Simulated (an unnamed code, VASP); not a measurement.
# ZrSeS (1T ZrSSe monolayer) in two plane-wave programs

Aim: how closely do two programs agree when they are given the same cell, functional and k mesh? Of the first pair: The structure shown is the end of the unnamed-code relaxation below.

Program: the unnamed code. Level of theory: plane waves, with VASP 6.6.1 beside it; PBE. Results are calculated unless marked as measured.

## (1) Starting point

The cell holds 3 atoms: 1 Zr, 1 S and 1 Se. Its edges and angles: a = 3.741 Å, b = 3.741 Å, c = 16.310 Å, α = 90.0°, β = 90.0°, γ = 120.0°. As first built, before any earlier steps moved the atoms or strained the cell (in the runner's words): own sheet built from covalent radii; start for a relaxation. Vacuum lies along c.

## (2) the unnamed code: relaxation, PBE

The unnamed code runs on its default PAW (the set named soft_2) files.

This run makes the geometry at which the two programs are then compared.

The input, input.yaml:

```yaml
crystal:
  lattice:
    - [3.7528022133, 0.0, 0.0]
    - [-1.8764011066, 3.2500220521, 0.0]
    - [0.0, 0.0, 16.31]
  atoms:
    - { symbol: Zr, position: [0.0, 0.0, 0.505101849] }
    - { symbol: S, position: [0.3333333333, 0.6666666667, 0.5899186344] }
    - { symbol: Se, position: [0.6666666667, 0.3333333333, 0.4049795266] }
kpoints:
  mp_grid: { grid: [7, 7, 1] }
scf:
  occupations: { method: fermi_dirac, width: 0.05 }
  max_iter: 100
hamiltonian:
  xc: pbe
relax:
  adjacent_minimum: "off"
  f_tol: 0.01
  max_steps: 60
  cell: { fix: [c, alpha, beta] }
```

Command:

```
$ dft run input.yaml --threads 4 --pin off --max-ram 10240MiB --backend cpu --events-out ev --progress --plain --runs-dir out
```

Numbers of over 12 decimals in the logs are rounded to 6 here.

Log:

```text
Engine: dft, aarch64-unknown-linux-gnu
Pseudopotentials: kind: paw
Pseudopotential: Zr, paw, valence charge 12, recommended cutoff 420 eV (normal), Zr.paw
Pseudopotential: S, paw, valence charge 6, recommended cutoff 420 eV (normal), S.paw
Pseudopotential: Se, paw, valence charge 16, recommended cutoff 420 eV (normal), Se.paw
Functional definition: PBE
  parameter kappa = 0.804
  parameter beta = 0.066725
  exchange = pbe_x(kappa = kappa, mu = beta*pi^2/3)
  correlation = pbe_c(beta = beta)
Crystal: 3 atoms, lattice volume = 198.928 Å³
Basis set: ecut = 420 eV, 3895 PW (Γ), exchange–correlation on 54×54×240 points (8 copies of the dense FFT grid, shifted against one another)
Bands: 21, of which v1, the nominal top of the filled ones, is band 17 counted from 1 (16 counted from 0)
Symmetry: 6 space group operations
Space group: P3m1 (ITA 156), of the structure as read, at distance tolerance 5.8e-5 Å
k-points: 8 of 49 (time reversal used)
Non-local potential: Zr, projectors of the file, l = 0: 3, l = 1: 2, l = 2: 2, l = 3: 2
Non-local potential: S, projectors of the file, l = 0: 2, l = 1: 2, l = 2: 2
Non-local potential: Se, projectors of the file, l = 0: 2, l = 1: 2, l = 2: 3, l = 3: 1
PAW form: soft (Blöchl's): semilocal exchange-correlation on the pseudo side does not see the compensation charge
PAW one-centre angular grid: Zr, 590 points (default); XC on 64 Gauss nodes
PAW one-centre angular grid: S, 110 points (default); XC on 64 Gauss nodes
PAW one-centre angular grid: Se, 590 points (default); XC on 64 Gauss nodes
Initial density: superposition of atomic densities (neutral atoms: chi_scale 0, normalization atom), corrected by the library's trained network
Initial wavefunctions: pseudopotential atomic-orbital guess
Functional: x = pbe(κ = 0.804, μ = 0.219515), c = pbe(β = 0.066725)
SCF iter   1: F=—  HF=-10559.354216 eV  |F-HF|=—  |Δ(HF+E_count)|=         —  Δρ=1.15e-3  dr2=1.17e-2  ethr=1.77e-3  ⟨swp⟩=6.5  Hψ=822  notcnv=0
preconditioner: auto → Resta (q_TF=auto, 2.032 Å⁻¹)  ε∞=3.0  [insulator: Δε(μ)=0.812 eV  Ē_g=7.481 eV  σ=0.050 eV  W_gap=1.00  n_scr=28 (ndim 8)  ℏωp=10.5 eV  f_vac=0.612  D(μ)=0.00/eV (n_scr^D=0)  ε∞_Penn≈3.0  vacuum switching on, ρ_ref=4.1e-3 e/Å³]
SCF iter   2: F=—  HF=-10559.352960 eV  |F-HF|=—  |Δ(HF+E_count)|=   1.26e-3  Δρ=7.42e-4  dr2=2.81e-3  ethr=3.43e-5  ⟨swp⟩=2.0  Hψ=337  notcnv=0
SCF iter   3: F=—  HF=-10559.352881 eV  |F-HF|=—  |Δ(HF+E_count)|=   7.89e-5  Δρ=3.52e-4  dr2=2.62e-4  ethr=8.28e-6  ⟨swp⟩=2.0  Hψ=194  notcnv=0
SCF iter   4: F=—  HF=-10559.353427 eV  |F-HF|=—  |Δ(HF+E_count)|=   5.46e-4  Δρ=1.18e-4  dr2=5.87e-5  ethr=7.70e-7  ⟨swp⟩=2.2  Hψ=222  notcnv=0
SCF iter   5: F=—  HF=-10559.353462 eV  |F-HF|=—  |Δ(HF+E_count)|=   3.45e-5  Δρ=3.71e-5  dr2=5.78e-6  ethr=1.73e-7  ⟨swp⟩=2.0  Hψ=226  notcnv=0
SCF iter   6: F=—  HF=-10559.353459 eV  |F-HF|=—  |Δ(HF+E_count)|=   2.69e-6  Δρ=1.48e-5  dr2=7.31e-7  ethr=1.70e-8  ⟨swp⟩=2.0  Hψ=218  notcnv=0
SCF iter   7: F=-10559.353459 eV  HF=-10559.353459 eV  |F-HF|=3.95e-8  |Δ(HF+E_count)|=   1.42e-7  Δρ=3.12e-6  dr2=2.41e-8  ethr=2.94e-10  ⟨swp⟩=3.9  Hψ=718  notcnv=0
SCF 1 converged in 7 iterations: F = -10559.353459 eV  dr2 = 2.41e-8
  greatest PAW one-centre occupation: 1.000 electrons in one spin orbital (limit 2), on the Se atom at site 2 (counted from 0), in its partial waves of l = 2
relax step   1: F+E_penalty+E_count = -10559.35345893 eV  Δ(F+E_penalty+E_count) = +0.000e0 eV  max|allowed force component| = 1.275e-2 eV/Å  Δτ_max = 0.0000 Å  P = -0.092 GPa  Ω = 198.928 Å³  fix = [c, alpha, beta]  reactions: c -0.017 GPa  (7 SCF iters, dr2 threshold 1.00e-7 eV, accepted)
[...]
relax step   2: F+E_penalty+E_count = -10559.35380518 eV  Δ(F+E_penalty+E_count) = -3.463e-4 eV  max|allowed force component| = 9.690e-3 eV/Å  Δτ_max = 0.0054 Å  P = +0.014 GPa  Ω = 197.718 Å³  energy of the carried Pulay correction = +4.355e-5 eV  fix = [c, alpha, beta]  reactions: c -0.018 GPa  (6 SCF iters, dr2 threshold 4.15e-8 eV, accepted)
[...]
relax step   3: F+E_penalty+E_count = -10559.35376848 eV  Δ(F+E_penalty+E_count) = +3.670e-5 eV  max|allowed force component| = 9.647e-3 eV/Å  Δτ_max = 0.0000 Å  P = +0.014 GPa  Ω = 197.718 Å³  fix = [c, alpha, beta]  reactions: c -0.018 GPa  stress off target by 2.96e-2 GPa on what of the cell is left free  SCF on the basis re-selected at this cell (its energy is not comparable with the rows above)  (6 SCF iters)
basis re-selected at this cell: Δ(F+E_penalty+E_count) = +3.670e-5 eV, ΔP = -0.000 GPa vs the last step (what re-selecting the basis moved, of the pressure what is left beyond the Pulay correction that the steps carried, after the strain that the cell walked since its last selection, with what the two solves' SCF thresholds leave and, on support functions, any second-order correction that the steps lacked; it is no m [...]
SCF converged after 6 iterations
Free energy (F): -10559.353768 eV
Harris-Foulkes:  -10559.353768 eV  (|F-HF|=3.64e-11)
Internal energy: -10559.353709 eV  (E = F + TS)
E sigma→0 (E₀):  -10559.353739 eV
Entropy (-TS):   -0.000060 eV (-0.020 meV/atom)
Fermi energy:    -0.420014 eV
--- Per-component energies (eV) ---
  E_band       = -830.853641
  E_kinetic    = 557.414612
  E_local      = -15928.512803  (includes V_loc(G=0)·N_el)
  E_nonlocal   = -489.768367
  E_hartree    = 7635.980400
  E_xc         = -363.564089
  E_vxc        = -377.143759  (∫ρ·V_xc dr)
  E_paw        = -5464.556003  (= ΣΔE_a)
  E_vpaw       = 135.196823  (= ΣTr[D̂ρ^β])
  E_aug_tail   = -0.000571  (compensation charges beyond the density's cutoff)
  E_ewald      = 3493.653112
  E_smearing   = -0.000060  (= −TS)
  E_closure    = -0.000000  (closes the sum)
  Σ components = -10559.353768   (vs F -10559.353768, Δ=0.00e0)
--- Forces (eV/Å), atoms counted from 1 ---
  atom   1  Zr    -0.00000000    -0.00000000    -0.00526301
  atom   2  S     -0.00000000     0.00000000    -0.00438489
  atom   3  Se     0.00000000     0.00000000     0.00964715
  max |Σ_I F_I| component: 7.54e-7 eV/Å
--- Stress (GPa, compression-positive) ---
        0.029644       0.000000       0.000000
        0.000000       0.029644       0.000000
        0.000000       0.000000      -0.017813
  P = ⅓ Tr σ = 0.0138 GPa (0.138 kbar)
--- Relaxed structure (2 steps of the walk, 2 accepted, 1 SCFs on fresh bases) ---
  F+E_penalty+E_count = -10559.35376848 eV   max|allowed force component| = 9.647e-3 eV/Å   (the final SCF, on the basis selected at the relaxed cell)
  cell:  # Å, volume = 197.7183 Å³
    - [3.741374, -2.8779610622678353e-11, 0]
    - [-1.870687, 3.240125, 0]
    - [0, 0, 16.31]
  atoms:
    - { symbol: Zr, position: [0, 0, 0.505125] }
    - { symbol: S, position: [0.333333, 0.666667, 0.590225] }
    - { symbol: Se, position: [0.666667, 0.333333, 0.404649] }
```

Run time: 2.6 s. Hardware: 4 threads of Arm Neoverse V2, shared host; peak memory 0.47 GiB.

In the SCF lines HF is the Harris–Foulkes energy and dr2 the Hartree energy of the density residual, in eV; the loop may stop once dr2 is under the threshold and the program's other checks hold. Hψ counts applications of the Hamiltonian.

## (3) VASP: single point, PBE, cell relaxed in part, pair 1

The same cell, functional, mesh and smearing now go to VASP, with its own data sets.

Lines of VASP's logs that name or quote its potential files are left out.

The input, INCAR:

```
SYSTEM = ZrSeS
PREC = Accurate
ENCUT = 500
EDIFF = 1E-06
NELM = 120
ISMEAR = -1
SIGMA = 0.05
LREAL = .FALSE.
ALGO = Normal
GGA = PE
NBANDS = 18
LASPH = .TRUE.
LORBIT = 11
LWAVE = .FALSE.
LCHARG = .FALSE.
ISIF = 2
GGA_COMPAT = .FALSE.
EFERMI = MIDGAP
```

The input, POSCAR:

```
ZrSeS
1.0
    3.7413744318      0.0000000000      0.0000000000
   -1.8706872159      3.2401253030      0.0000000000
    0.0000000000      0.0000000000     16.3100000000
Zr S Se
1 1 1
Direct
    0.0000000000      0.0000000000      0.5051252083
    0.3333333333      0.6666666667      0.5902254381
    0.6666666667      0.3333333333      0.4046493636
```

The input, KPOINTS:

```
Automatic mesh
0
Gamma
7 7 1
0 0 0
```

Potentials, in the order of the species: Zr_sv, S and Se (PBE family, release 64).

Command:

```
$ mpirun -np 1 vasp_std
```

Log:

```text
[banner, memory and clock lines left out]
running    1 mpi-ranks, on    1 nodes
 distrk:  each k-point on    1 cores,    1 groups
 distr:  one band on    1 cores,    1 groups

 POSCAR found type information on POSCAR ZrS Se
 POSCAR found :  3 types and       3 ions
 LDA part: xc-table for (Slater+PW92), standard interpolation
 POSCAR, INCAR and KPOINTS ok, starting setup
 FFT: planning ... GRIDC
 FFT: planning ... GRID_SOFT
 FFT: planning ... GRID
 WAVECAR not read
 entering main loop
       N       E                     dE             d eps       ncg     rms          rms(c)
DAV:   1     0.188142481612E+03    0.18814E+03   -0.10416E+04   312   0.102E+03
DAV:   2    -0.390826516638E+01   -0.19205E+03   -0.18925E+03   382   0.251E+02
DAV:   3    -0.220213503478E+02   -0.18113E+02   -0.18059E+02   542   0.704E+01
DAV:   4    -0.224281655235E+02   -0.40682E+00   -0.40624E+00   392   0.110E+01
DAV:   5    -0.224643287021E+02   -0.36163E-01   -0.36158E-01   480   0.209E+00    0.142E+01
DAV:   6    -0.205681630268E+02    0.18962E+01   -0.65438E+00   332   0.140E+01    0.644E+00
DAV:   7    -0.205147584540E+02    0.53405E-01   -0.60016E-01   408   0.418E+00    0.281E+00
DAV:   8    -0.205154392424E+02   -0.68079E-03   -0.91798E-02   414   0.181E+00    0.607E-01
DAV:   9    -0.205141688746E+02    0.12704E-02   -0.10416E-02   414   0.699E-01    0.347E-01
DAV:  10    -0.205135572346E+02    0.61164E-03   -0.14680E-03   432   0.252E-01    0.137E-01
DAV:  11    -0.205133853504E+02    0.17188E-03   -0.15177E-04   416   0.677E-02    0.684E-02
DAV:  12    -0.205131102258E+02    0.27512E-03   -0.33923E-04   376   0.984E-02    0.447E-02
DAV:  13    -0.205131304109E+02   -0.20185E-04   -0.25461E-05   378   0.299E-02    0.198E-02
DAV:  14    -0.205131750391E+02   -0.44628E-04   -0.13292E-04   330   0.421E-02    0.125E-02
DAV:  15    -0.205132351500E+02   -0.60111E-04   -0.52337E-06   420   0.109E-02    0.108E-02
DAV:  16    -0.205133310966E+02   -0.95947E-04   -0.73566E-06   384   0.112E-02    0.347E-03
DAV:  17    -0.205133528273E+02   -0.21731E-04   -0.84180E-07   334   0.334E-03    0.257E-03
DAV:  18    -0.205134141072E+02   -0.61280E-04   -0.52060E-06   338   0.638E-03    0.218E-03
DAV:  19    -0.205134239015E+02   -0.97944E-05   -0.29923E-07   310   0.190E-03    0.166E-03
DAV:  20    -0.205134302560E+02   -0.63544E-05   -0.42139E-07   268   0.168E-03    0.354E-04
DAV:  21    -0.205134312315E+02   -0.97556E-06   -0.43723E-08   270   0.666E-04
   1 F= -.20513431E+02 E0= -.20513401E+02  d E =-.606294E-04
```

OUTCAR, selected parts (step 3):

```text
ion  position               nearest neighbor table
   1  0.000  0.000  0.505-   2 2.57   2 2.57   2 2.57   3 2.71   3 2.71   3 2.71
   2  0.333  0.667  0.590-   1 2.57   1 2.57   1 2.57
   3  0.667  0.333  0.405-   1 2.71   1 2.71   1 2.71

  LATTYP: Found a hexagonal cell.
 ALAT       =     3.7413744318
 C/A-ratio  =     4.3593605231

 Subroutine GETGRP returns: Found  6 space group operations
 (whereof  6 operations were pure point group operations)

The static configuration has the point symmetry C_3v.

 Found      8 irreducible k-points:

   k-points           NKPTS =      8   k-points in BZ     NKDIM =      8   number of bands    NBANDS=     18

   dimension x,y,z NGX =    28 NGY =   28 NGZ =  120
   dimension x,y,z NGXF=    56 NGYF=   56 NGZF=  240

   ENCUT  =  500.0 eV  36.75 Ry    6.06 a.u.   6.82  6.82 29.74*2*pi/ulx,y,z

   NELECT =      24.0000    total number of electrons

 k-points in reciprocal lattice and weights: Automatic mesh
   0.00000000  0.00000000  0.00000000       0.020
   0.14285714  0.00000000  0.00000000       0.122
   0.28571429  0.00000000  0.00000000       0.122
   0.42857143 -0.00000000  0.00000000       0.122
   0.14285714  0.14285714  0.00000000       0.122
   0.28571429  0.14285714  0.00000000       0.245
   0.42857143  0.14285714  0.00000000       0.122
   0.28571429  0.28571429  0.00000000       0.122

 average (electrostatic) potential at core
       1 -86.3662       2 -92.9196       3 -59.3191

 E-fermi :  -1.7081

 k-point     1 :       0.0000    0.0000    0.0000
  band No.  band energies     occupation
    ...
      8      -4.8990      2.00000
      9      -4.8990      2.00000
     10      -3.1719      2.00000
     11      -2.0611      1.99828
     12      -2.0611      1.99828
     13      -0.8034      0.00000
     14      -0.8034      0.00000
     15      -0.0054      0.00000
     16       2.6648      0.00000
     17       2.6648      0.00000
    ...

 k-point     2 :       0.1429    0.0000    0.0000
  band No.  band energies     occupation
    ...
      8      -5.2543      2.00000
      9      -4.8066      2.00000
     10      -3.3198      2.00000
     11      -2.7883      2.00000
     12      -2.5661      2.00000
     13      -0.7625      0.00000
     14      -0.2013      0.00000
     15       0.3215      0.00000
     16       1.9273      0.00000
     17       2.5533      0.00000
    ...

 k-point     3 :       0.2857    0.0000    0.0000
  band No.  band energies     occupation
    ...
      8      -5.2640      2.00000
      9      -4.6894      2.00000
     10      -4.6687      2.00000
     11      -3.0188      2.00000
     12      -2.9271      2.00000
     13      -1.0787      0.00001
     14       0.4413      0.00000
     15       0.7120      0.00000
     16       2.1566      0.00000
     17       2.6251      0.00000
    ...

  Total        0.0477608      0.0477608      0.0009337     -0.0000000      0.0000000     -0.0000000
  in kB        0.3870215      0.3870215      0.0075662     -0.0000000      0.0000000     -0.0000000
  external PRESSURE =       0.2605364 kB  Pullay stress =       0.0000000 kB

  energy-cutoff  :      500.00
  volume of cell :      197.72
      direct lattice vectors                 reciprocal lattice vectors
     3.741374432  0.000000000  0.000000000     0.267281455  0.154315020  0.000000000
    -1.870687216  3.240125303  0.000000000     0.000000000  0.308630039  0.000000000
     0.000000000  0.000000000 16.310000000     0.000000000  0.000000000  0.061312078

 POSITION                                       TOTAL-FORCE (eV/Angst)
 -----------------------------------------------------------------------------------
      0.00000      0.00000      8.23859        -0.000000      0.000000      0.000896
     -0.00000      2.16008      9.62658         0.000000      0.000000      0.005161
      1.87069      1.08004      6.59983        -0.000000      0.000000     -0.006058
 -----------------------------------------------------------------------------------
    total drift:                               -0.000000     -0.000000     -0.000228

  FREE ENERGIE OF THE ION-ELECTRON SYSTEM (eV)
  ---------------------------------------------------
  free  energy   TOTEN  =       -20.5134312315 eV

  energy  without entropy=      -20.5133706021  energy(sigma->0) =      -20.51340092

 total charge
# of ion       s       p       d       tot
------------------------------------------
    1        2.169   6.013   1.434   9.616
    2        1.342   2.418   0.000   3.760
    3        1.463   2.391   0.026   3.881
--------------------------------------------------
tot          4.974  10.822   1.460  17.257

[... 3 further parts left out ...]
```

## (4) Side by side

Known differences besides the potentials themselves: the data sets hold 34 valence electrons in the unnamed code (on its default PAW (the set named soft_2) files) and 24 in VASP; the cutoff is 420 eV in the unnamed code and 500 eV in VASP; the unnamed code's pressure holds a Pulay correction, VASP's none. Total energies have different zeros and are not compared.

Compared:

```csv
quantity,unnamed code,VASP,difference
pressure (GPa),0.01,0.03,-0.01
gap on the k mesh (eV),0.763,0.761,+0.002
```

The largest component of a force difference here is 16 meV/Å. A gap on the mesh is an upper bound, since the band edges may lie between its points. Where the cell holds vacuum, a pressure given here is an average over it and none of the material.

## (5) the unnamed code: relaxation, PBE

The two programs are compared at the cell with which this relaxation starts, whose forces are those of its first step.

The structure compared here is the start of the unnamed-code relaxation; VASP solves that cell, so the two are compared at the walk's first step.

The input, input.yaml:

```yaml
crystal:
  lattice:
    - [3.9445, 0.0, 0.0]
    - [-1.97225, 3.416037, 0.0]
    - [0.0, 0.0, 16.31]
  atoms:
    - { symbol: Zr, position: [0.0, 0.0, 0.50511206] }
    - { symbol: S, position: [0.33333333, 0.66666667, 0.59896513] }
    - { symbol: Se, position: [0.66666667, 0.33333333, 0.39592282] }
kpoints:
  mp_grid: { grid: [5, 5, 1] }
scf:
  occupations: { method: fermi_dirac, width: 0.05 }
  max_iter: 100
hamiltonian:
  xc: pbe
relax:
  adjacent_minimum: "off"
  f_tol: 0.05
  max_steps: 40
  cell: { fix: [c, alpha, beta] }
```

Command:

```
$ dft run input.yaml --threads 4 --pin off --max-ram 10240MiB --backend cpu --events-out ev --progress --plain --runs-dir out
```

Log:

```text
[...]
Crystal: 3 atoms, lattice volume = 219.770 Å³
Basis set: ecut = 420 eV, 4387 PW (Γ), exchange–correlation on 54×54×240 points (8 copies of the dense FFT grid, shifted against one another)
Bands: 21, of which v1, the nominal top of the filled ones, is band 17 counted from 1 (16 counted from 0)
Symmetry: 6 space group operations
[...]
k-points: 5 of 25 (time reversal used)
[...]
-0.000000       0.000000      -0.057053
  P = ⅓ Tr σ = -0.0345 GPa (-0.345 kbar)
--- Relaxed structure (4 steps of the walk, 4 accepted, 1 SCFs on fresh bases) ---
[...]
cell:  # Å, volume = 198.9280 Å³
    - [3.752802, 0.0, 0]
    - [-1.876401, 3.250022, 0]
    - [0, 0, 16.31]
  atoms:
    - { symbol: Zr, position: [0, 0, 0.505102] }
    - { symbol: S, position: [0.333333, 0.666667, 0.589919] }
    - { symbol: Se, position: [0.666667, 0.333333, 0.404980] }
[key lines of the parts left out:]
SCF converged after 7 iterations
Free energy (F): -10559.323879 eV
Fermi energy:    -0.439089 eV
```

Elapsed: 3.5 s, on 4 threads of Arm Neoverse V2, shared host; peak memory 0.48 GiB.

(Part 1 of 2 ends here.)

[Lines on the potential files, build, host, timing and source positions are cut from VASP's logs without a mark.]

[Logs are printed without paths, hosts, clocks, repeated set-up lines and the standing remarks that a program may print on its own settings, such as how far it seeks lower states.]

[Hosts, paths, dates, database ids (printed as entryN), source tags and the programs' standing remarks are cut or masked in the printed files.]

[VASP runs that did not converge can be left out without a line of their own.]
